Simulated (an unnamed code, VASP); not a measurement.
One calculation of Ta2CF2, two programs

```xyz
5
Lattice="2.9782 0.0000 0.0000 -1.4891 2.5792 0.0000 0.0000 0.0000 34.0000" Properties=species:S:1:pos:R:3 pbc="T T T"
Ta    0.0000    1.7195   18.3510
Ta    1.4891    0.8597   15.6490
C     0.0000    0.0000   17.0000
F     0.0000    0.0000   19.7950
F     0.0000    0.0000   14.2050
```

The cell was built by a generator and needn't be a form met in nature.

Alike in both runs: functional PBE; dispersion D3(BJ); k mesh 15 × 15 × 1; occupations gaussian, width 0.1 eV; no spin polarisation.

The unnamed code relaxed the structure, and its values are those at the end. VASP's run is a single point on that final structure, the one shown.

```csv
,VASP,unnamed code
version,VASP 6.6.1,unnamed code
potentials or method,"VASP PAW PBE potentials, release 64 (Ta_pv, C, F)","scalar-relativistic, plane waves, PAW"
plane-wave cutoff (eV),520,420
valence electrons in the cell,40,44
```

|  | VASP | unnamed code | unnamed code less VASP |
| --- | --- | --- | --- |
| gap on the k mesh at the Fermi level (eV) | none | none | - |
| rms of the force components (eV/Å) | 0.013 | 0.001 | -0.0124 |
| work function, face that differs most (eV) | 3.76 | 3.80 | +0.040 |

A gap of «none» marks a metal or a gap that the smearing closes. The two sets of potentials don't hold the same shells in valence.

The runs have no spin-orbit coupling, so splittings on Ta are missing.

Cost of the runs:

|  | unnamed code | VASP |
| --- | --- | --- |
| wall time | 36 s | not given |
| run on | 1 thread | 1 core |
| processor | Intel Xeon 6975P-C (Granite Rapids) | Intel Xeon Platinum 8375C (Ice Lake) |
| launch command | `dft run input.yaml --threads 1 --pin off --max-ram 3072MiB --backend cpu --events-out ev --progress --plain --runs-dir out` | `mpirun -np 1 vasp_std > vasp.out` |

Each run was timed once on a shared host, so it is rough. The unnamed code's time covers its whole relaxation, of 5 steps. The unnamed code was a development build. These times show the scale of the cost.
